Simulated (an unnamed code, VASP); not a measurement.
# Cross-check of Sb between VASP and the unnamed code, part 2 of 2

Aim: how closely do two programs agree when they are given the same cell, functional and k mesh? Of the first pair: The structure shown is the start of the unnamed-code relaxation below; VASP solves that cell, so the two are compared at the walk's first step.

VASP 6.6.1 and the unnamed code.

So far. Step 3 (VASP: single point, PBEsol, start cell, pair 1): The run ends at a pressure of -0.27 GPa, with forces up to 0.20 eV/Å. Step 7 (VASP: single point, PBEsol, relaxed cell, pair 2): The run ends at a pressure of 0.05 GPa, with forces up to 0.12 eV/Å.

**8. Comparison**

What differs besides the data sets and the points named for the pairs above, as far as they apply: the data sets hold 30 valence electrons in the unnamed code (on its default PAW (the set named soft_2) files) and 10 in VASP. Total energies have different zeros and are not compared.

The two programs side by side:

```csv
quantity,unnamed code,VASP,difference
gap on the k mesh (eV),1.149,1.156,-0.006
```

Forces (eV/Å; atoms numbered as in POSCAR):

```csv
atom,"unnamed code x, y, z","VASP x, y, z"
Sb1,"0.000, 0.000, -0.002","0.000, 0.000, 0.118"
Sb2,"0.000, 0.000, 0.002","0.000, 0.000, -0.118"
```

The forces differ by 69 meV/Å r.m.s., where the r.m.s. force is 0.001 eV/Å in the unnamed code and 0.068 eV/Å in VASP: the atoms lie near their places of rest in the unnamed code, so a percentage would say little (all taken over all components). A gap on the mesh is an upper bound, since the band edges may lie between its points. Where the cell holds vacuum, a pressure given here is an average over it and none of the material.

**9. The unnamed code: relaxation, PBEsol**

This run makes the geometry at which the two programs are then compared.

The structure compared here is the end of the unnamed-code relaxation.

The input, input.yaml:

```yaml
crystal:
  lattice:
    - [4.0412897902, 0.0, 0.0]
    - [-2.0206448951, 3.4998596223, 0.0]
    - [0.0, 0.0, 27.08]
  atoms:
    - { symbol: Sb, position: [0.3333333333, 0.6666666667, 0.3994620069] }
    - { symbol: Sb, position: [0.6666666667, 0.3333333333, 0.3390904303] }
  periodic: [true, true, false]
kpoints:
  mp_grid: { grid: [9, 9, 1] }
hamiltonian:
  xc: pbesol
scf:
  occupations: { method: fixed }
output:
  forces: true
  stress: true
  eigenvalues: true
  write_density: true
  write_potential: true
  elf: true
  volumetric_format: npy
relax:
  adjacent_minimum: "off"
  f_tol: 0.001
  max_steps: 60
  cell: { stress_2d_tol: 0.002 }
```

Started as:

```
$ dft run input.yaml --threads 8 --pin off --max-ram 14336MiB --backend cpu --events-out ev --progress --plain --runs-dir out
```

Numbers of over 12 decimals in the logs are rounded to 6 here.

What it wrote:

```text
[...]
Crystal: 2 atoms, lattice volume = 383.018 Å³
Basis set: ecut = 420 eV, 7519 PW (Γ), exchange–correlation on 60×60×384 points (8 copies of the dense FFT grid, shifted against one another)
Bands: 19, of which v1, the nominal top of the filled ones, is band 15 counted from 1 (14 counted from 0)
Symmetry: 12 space group operations
[...]
k-points: 12 of 81
[...]
° read free of the cell's end (the report's vacuum.weakly_bound_levels)
--- Relaxed structure (4 steps of the walk, 4 accepted, 1 SCFs on fresh bases) ---
[...]
cell:  # Å, volume = 383.3453 Å³
    - [4.043016, 0, 0]
    - [-2.021508, 3.501354, 0]
    - [0, 0, 27.08]
  atoms:
    - { symbol: Sb, position: [0.333333, 0.666667, 0.399447] }
    - { symbol: Sb, position: [0.666667, 0.333333, 0.339106] }
[key lines of the parts left out:]
SCF converged after 8 iterations
Free energy (F): -12815.803465 eV
Fermi energy:    -4.770701 eV
P = ½ c Tr σ = 0.0001 N/m
```

Run time: 6.8 s. Hardware: 8 threads of Intel Xeon Platinum 8488C (Sapphire Rapids), shared host.

**10. VASP: single point, PBEsol, relaxed cell, pair 3**

The same cell, functional and mesh now go to VASP, with its own data sets.

The input, INCAR:

```
SYSTEM = Sb
PREC = Accurate
ENCUT = 400
EDIFF = 1E-06
NELM = 120
ISMEAR = 0
SIGMA = 0.01
LREAL = .FALSE.
ALGO = Normal
GGA = PS
NBANDS = 11
LORBIT = 11
LWAVE = .FALSE.
LCHARG = .FALSE.
ISIF = 2
LDIPOL = .TRUE.
IDIPOL = 3
DIPOL = 0.5 0.5 0.369
LVHAR = .TRUE.
LASPH = .TRUE.
GGA_COMPAT = .FALSE.
EFERMI = MIDGAP
NELMDL = -8
KPAR = 2
```

The input, POSCAR:

```
Sb
1.0
    4.0430158215      0.0000000000      0.0000000000
   -2.0215079107      3.5013544093      0.0000000000
    0.0000000000      0.0000000000     27.0800000000
Sb
2
Direct
    0.3333333333      0.6666666667      0.3994468957
    0.6666666667      0.3333333333      0.3391055415
```

The input, KPOINTS:

```
Automatic mesh
0
Gamma
9 9 1
0 0 0
```

The projector-augmented-wave data sets are Sb (PBE family, release 64).

Started as:

```
$ mpirun -np 2 vasp_std
```

What it wrote:

```text
[... set-up lines as in an earlier step ...]
 entering main loop
       N       E                     dE             d eps       ncg     rms          rms(c)
DAV:   1     0.534865207967E+02    0.53487E+02   -0.22547E+03   264   0.456E+02
DAV:   2    -0.461521552565E+01   -0.58102E+02   -0.52554E+02   432   0.855E+01
DAV:   3    -0.873859999356E+01   -0.41234E+01   -0.41136E+01   378   0.310E+01
DAV:   4    -0.879966232494E+01   -0.61062E-01   -0.61056E-01   350   0.491E+00
[...]
DAV:  19    -0.873179312452E+01   -0.14298E-04   -0.46183E-07   340   0.174E-03    0.274E-04
DAV:  20    -0.873180079391E+01   -0.76694E-05   -0.32234E-07   279   0.126E-03    0.127E-04
DAV:  21    -0.873180152292E+01   -0.72901E-06   -0.55868E-09   263   0.241E-04
   1 F= -.87318015E+01 E0= -.87318015E+01  d E =0.000000E+00
```

OUTCAR, selected parts (step 10):

```text
  Total        0.0839520      0.0839520      0.1900152      0.0000000      0.0000000      0.0000000
  in kB        0.3508743      0.3508743      0.7941613      0.0000000      0.0000000      0.0000000
  external PRESSURE =       0.4986366 kB  Pullay stress =       0.0000000 kB

 POSITION                                       TOTAL-FORCE (eV/Angst)
 -----------------------------------------------------------------------------------
     -0.00000      2.33424     10.81702        -0.000000      0.000000      0.119708
      2.02151      1.16712      9.18298         0.000000      0.000000     -0.119708
 -----------------------------------------------------------------------------------
    total drift:                                0.000000     -0.000000      0.000040

  FREE ENERGIE OF THE ION-ELECTRON SYSTEM (eV)
  ---------------------------------------------------
  free  energy   TOTEN  =        -8.7318015229 eV

  energy  without entropy=       -8.7318015229  energy(sigma->0) =       -8.73180152

[... 1 part as in an earlier step ...]

[... 2 further parts left out ...]
[key lines of the parts left out:]
E-fermi :  -2.4421
```

The run ends at a pressure of 0.05 GPa, with forces up to 0.12 eV/Å.

**11. Side by side**

What differs besides the data sets and the points named for the pairs above, as far as they apply: fixed occupations in the unnamed code, narrow Gaussian smearing in VASP; the data sets hold 30 valence electrons in the unnamed code (on its default PAW (the set named soft_2) files) and 10 in VASP; the cutoff is 420 eV in the unnamed code and 400 eV in VASP. Total energies have different zeros and are not compared.

Both answers:

```csv
quantity,unnamed code,VASP,difference
gap on the k mesh (eV),1.155,1.161,-0.006
```

Forces (eV/Å; atoms numbered as in POSCAR):

```csv
atom,"unnamed code x, y, z","VASP x, y, z"
Sb1,"0.000, 0.000, 0.000","0.000, 0.000, 0.120"
Sb2,"0.000, 0.000, 0.000","0.000, 0.000, -0.120"
```

The forces differ by 69 meV/Å r.m.s., where the r.m.s. force is 0.000 eV/Å in the unnamed code and 0.069 eV/Å in VASP: the atoms lie near their places of rest in the unnamed code, so a percentage would say little (all taken over all components). A gap on the mesh is an upper bound, since the band edges may lie between its points. Where the cell holds vacuum, a pressure given here is an average over it and none of the material.

**12. Outcome**

* r.m.s. force difference (single point, PBEsol, start cell, pair 1): 59 meV/Å
* r.m.s. force difference (single point, PBEsol, relaxed cell, pair 2): 69 meV/Å
* r.m.s. force difference (single point, PBEsol, relaxed cell, pair 3): 69 meV/Å

The r.m.s. force difference is 69 meV/Å (single point, PBEsol, relaxed cell, pair 2), beyond the 12 meV/Å picked in this series as the mark of a large difference. The data sets hold unlike numbers of valence electrons (30 in the unnamed code and 10 in VASP), so part of the differences may come from the potentials. Single point, PBEsol, start cell, pair 1, VASP with the data sets Sb_d_GW: r.m.s. force difference goes from 59 to 0.36 meV/Å. What causes the difference of the single point, PBEsol, relaxed cell, pair 2 pair stays open here. What causes the difference of the single point, PBEsol, relaxed cell, pair 3 pair stays open here. Such differences can come from data sets, numerical settings and the points named under the comparisons, not from the functional's error against experiment.

[Lines on the potential files, build, host, timing and source positions are cut from VASP's logs without a mark.]

[Logs are printed without paths, hosts, clocks, repeated set-up lines and the standing remarks that a program may print on its own settings, such as how far it seeks lower states.]

[Hosts, paths, dates, database ids (printed as entryN), source tags and the programs' standing remarks are cut or masked in the printed files.]

[VASP runs that did not converge can be left out without a line of their own.]
